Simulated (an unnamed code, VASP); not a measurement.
## One calculation of CaBrCl, two programs

```
Ca Cl Br
1.0
     4.13856    0.00000    0.00000
    -2.06928    3.58409    0.00000
     0.00000    0.00000   32.00000
Ca Cl Br
1 1 1
Direct
  0.00000 0.00000 0.50258
  0.33333 0.66667 0.54561
  0.66667 0.33333 0.45181
```

The cell was built by a generator and needn't be a form met in nature.

Alike in both runs: functional PBE; dispersion D3(BJ); k mesh 6 × 6 × 1; occupations gaussian, width 0.02 eV; no spin polarisation.

The unnamed code relaxed the structure, and its values are those at the end. VASP's run is a single point on that final structure, the one shown.

|  | VASP | unnamed code |
| --- | --- | --- |
| version | VASP 6.6.1 | unnamed code |
| potentials or method | VASP PAW PBE potentials, release 64 (Ca_sv, Cl, Br) | scalar-relativistic, plane waves, PAW |
| plane-wave cutoff (eV) | 520 | 420 |
| valence electrons in the cell | 24 | 24 |

The unnamed code gave:

- gap on the k mesh at the Fermi level (eV): 5.13
- least direct gap on the mesh (eV): 5.52
- rms of the force components (eV/Å): 0.000

**Question.** Which values does VASP return?

**Answer.** gap on the k mesh at the Fermi level (eV): 5.13; least direct gap on the mesh (eV): 5.51; rms of the force components (eV/Å): 0.008.

The unnamed code warned: «xc_potential_rough_in_thin_density».

PBE gaps usually lie below the measured ones, often by a third to a half.
